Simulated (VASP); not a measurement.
All values below come from PBE GGA, VASP's PBE PAW potentials (set 64) (plane waves; VASP).

Input for VASP

POSCAR:
```
SiS2
4.921960
 -0.5854228803   1.0000000000   0.5649899633
  0.5854228803  -1.0000000000   0.5649899633
  0.5854228803   1.0000000000  -0.5649899633
Si S
2 4
Cart
 -0.0000000000   0.0000000000   0.8474849450
  0.0000000000   0.0000000000   0.2824949817
  0.3495677103   0.7695000000   0.5649899633
  0.2358551700   0.2305000000  -0.0000000000
  0.3495677103   1.2305000000  -0.0000000000
  0.2358551700  -0.2305000000   0.5649899633
```

INCAR:
```
ISIF = 2   ! forces and stress, cell fixed
PREC = Accurate
LCHARG = .False.
LASPH = .True.   ! aspherical one-centre terms
LREAL = .False.   ! projection in real space or not
GGA = PE   ! PBE
EDIFF = 1E-6
ENCUT = 300   ! plane-wave cut-off (eV)
ISMEAR = -1
LWAVE = .False.
NELM = 100
SIGMA = 0.02   ! width (eV)
SYSTEM = SiS2
ALGO = Normal   ! blocked Davidson
```

### KPOINTS
```
Automatic mesh
0
Gamma
6 6 6
```

POTCAR, in this order: Si S (PBE.64 set). Program: vasp_std.

Output of the run:

### OSZICAR
```
       N       E                     dE             d eps       ncg     rms          rms(c)
DAV:   1     0.129008926028E+03    0.12901E+03   -0.96719E+03  1840   0.855E+02
DAV:   2    -0.220889571560E+02   -0.15110E+03   -0.14579E+03  2612   0.189E+02
DAV:   3    -0.321029847280E+02   -0.10014E+02   -0.99518E+01  2216   0.564E+01
DAV:   4    -0.323326121765E+02   -0.22963E+00   -0.22912E+00  2448   0.968E+00
DAV:   5    -0.323378927135E+02   -0.52805E-02   -0.52782E-02  2200   0.143E+00    0.182E+01
DAV:   6    -0.314627543412E+02    0.87514E+00   -0.14951E+00  2172   0.594E+00    0.107E+01
DAV:   7    -0.313413568258E+02    0.12140E+00   -0.11636E+00  2052   0.529E+00    0.295E+00
DAV:   8    -0.313373812221E+02    0.39756E-02   -0.12531E-01  2160   0.203E+00    0.843E-01
DAV:   9    -0.313373044515E+02    0.76771E-04   -0.42531E-03  2168   0.401E-01    0.458E-01
DAV:  10    -0.313375108550E+02   -0.20640E-03   -0.15960E-03  2456   0.229E-01    0.679E-02
DAV:  11    -0.313375079904E+02    0.28646E-05   -0.12182E-04  2148   0.722E-02    0.783E-02
DAV:  12    -0.313375083147E+02   -0.32430E-06   -0.17171E-05  2228   0.231E-02    0.271E-02
DAV:  13    -0.313375227839E+02   -0.14469E-04   -0.17119E-05  2092   0.257E-02    0.320E-02
DAV:  14    -0.313375223415E+02    0.44247E-06   -0.16354E-06  1520   0.822E-03
   1 F= -.31337522E+02 E0= -.31337522E+02  d E =-.495615E-11
```

OUTCAR:
```
------------------------ aborting loop because EDIFF is reached ----------------------------------------
  FORCE on cell =-STRESS in cart. coord.  units (eV):
  Direction    XX          YY          ZZ          XY          YZ          ZX
  --------------------------------------------------------------------------------------
  Total        1.0309029      1.0878207      0.9903749     -0.0000000      0.0000000      0.0000000
  in kB       10.4699283     11.0479897     10.0583224     -0.0000000      0.0000000      0.0000000
  external PRESSURE =      10.5254134 kB  Pullay stress =       0.0000000 kB
  volume of cell :      157.76
      direct lattice vectors                 reciprocal lattice vectors
    -2.881428000  4.921960000  2.780858000     0.000000000  0.101585547  0.179800623
     2.881428000 -4.921960000  2.780858000     0.173525072  0.000000000  0.179800623
     2.881428000  4.921960000 -2.780858000     0.173525072  0.101585547  0.000000000
 POSITION                                       TOTAL-FORCE (eV/Angst)
 -----------------------------------------------------------------------------------
      0.00000      0.00000      4.17129         0.000000      0.000000     -0.000000
      0.00000      0.00000      1.39043         0.000000      0.000000     -0.000000
      1.72056      3.78745      2.78086        -0.137987     -0.132519     -0.000000
      1.16087      1.13451      0.00000         0.137987      0.132519      0.000000
      1.72056      6.05647      0.00000        -0.137987      0.132519      0.000000
      1.16087     -1.13451      2.78086         0.137987     -0.132519     -0.000000
 -----------------------------------------------------------------------------------
    total drift:                               -0.000000     -0.000000     -0.000000
  FREE ENERGIE OF THE ION-ELECTRON SYSTEM (eV)
  ---------------------------------------------------
  free  energy   TOTEN  =       -31.3375223415 eV

  energy  without entropy=      -31.3375223415  energy(sigma->0) =      -31.33752234
```
(Selected blocks of OUTCAR.)

The structure comes from a computed database's SiS2 entry; how it stands against other phases isn't given here. The cell was not relaxed at this level, and its volume differs by -5.9 % from the start's.
